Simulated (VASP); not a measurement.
Energy against volume of Mg$_{2}$Ge (antifluorite). Method: PBE GGA, VASP's PBE PAW potentials (set 64) (plane waves; VASP 6.6.1). Numerical set-up: 520 eV cut-off, 6×6×6 Γ-centred mesh, Gaussian smearing of 0.050 eV, potentials Mg Ge_d.

```csv
V (Å³/atom),E (eV/atom)
20.652,-2.76456
21.311,-2.77531
21.970,-2.77874
22.629,-2.77588
```

### Question
Fit these four points and predict the energy of the run at 23.288 Å³/atom.

### Answer
A cubic in V^(−2/3), the third-order Birch-Murnaghan form, passes through the four points with V0 = 21.98 Å³/atom and B0 = 51 GPa, and gives -2.7676 eV/atom there. The run gave -2.7676 eV/atom, -0.0 meV/atom from the fit; all five points give B0 = 51 GPa.

The compound is Mg2Ge in the antifluorite structure. It was relaxed first.
